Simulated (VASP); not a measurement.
# From VASP inputs to the unnamed code: AgF (strained zincblende)

INCAR

```
NBANDS = 16
LASPH = .TRUE.
NELM = 120
ISIF = 2
GGA = PE
IBRION = -1
SIGMA = 0.02
LWAVE = .FALSE.
LCHARG = .FALSE.
PREC = Accurate
EDIFF = 1E-7
LREAL = .FALSE.
NSW = 0
ENCUT = 520
ISMEAR = -1
```

KPOINTS

```
KPOINTS created by Atomic Simulation Environment
0
Gamma
8 8 8
0 0 0
```

KPOINTS_OPT

```
special points
6
Reciprocal
0.0000000000 0.0000000000 0.0000000000 1
-0.5000000000 -0.5000000000 0.0000000000 1
-0.3750000000 -0.3750000000 0.2500000000 1
-0.3750000000 0.0000000000 0.3750000000 1
0.0000000000 0.0000000000 0.5000000000 1
-0.5000000000 -0.2500000000 0.2500000000 1
```

POSCAR

```
Ag F
 1.0000000000000000
     0.0000000000000000    2.7811487367000001    2.7811487367000001
     2.7811487367000001    0.0000000000000000    2.7811487367000001
     2.7811487367000001    2.7811487367000001    0.0000000000000000
 Ag  F
   1   1
Cartesian
  0.0000000000000000  0.0000000000000000  0.0000000000000000
  1.3905743683499998  1.3905743683499998  1.3905743683499998
```

VASP ran with the recommended PBE PAW datasets (18 valence electrons in the cell).

Task: Translate these files to an unnamed-code input.

Result: 

```yaml
crystal:
  lattice:
    - [0.0, 2.7811487367, 2.7811487367]
    - [2.7811487367, 0.0, 2.7811487367]
    - [2.7811487367, 2.7811487367, 0.0]
  atoms:
    - { symbol: Ag, position: [0.0, 0.0, 0.0] }
    - { symbol: F, position: [0.25, 0.25, 0.25] }
kpoints:
  mp_grid: { grid: [8, 8, 8] }
  band_path:
    path:
      - [0.0, 0.0, 0.0]
      - [-0.5, -0.5, 0.0]
      - [-0.375, -0.375, 0.25]
      - [-0.375, 0.0, 0.375]
      - [0.0, 0.0, 0.5]
      - [-0.5, -0.25, 0.25]
    npoints: 1
hamiltonian:
  xc: pbe
scf:
  occupations: { method: fermi_dirac, width: 0.02 }
  n_extra_bands: 4
output:
  forces: true
  stress: true
  eigenvalues: true
  write_density: true
  write_potential: true
  elf: true
  volumetric_format: npy
```

Other inputs would serve too.

```
                               VASP   unnamed
gap between bands v and c   0.39 eV   0.41 eV
         least direct gap   0.39 eV   0.41 eV
                 pressure  -2.0 GPa  -1.8 GPa
```

The two codes use different PAW datasets and cutoffs. VASP's cell holds 18 valence electrons and the unnamed code's 26. The unnamed code's stress includes a Pulay correction; VASP's doesn't.

Run time: the PBE single point behind this (2 atoms in its input) took 20 s of wall time on one MPI rank of Intel Xeon Platinum 8488C. Launch command: `mpirun -np 1 vasp_std`. The host was shared with other jobs, which can slow a run.
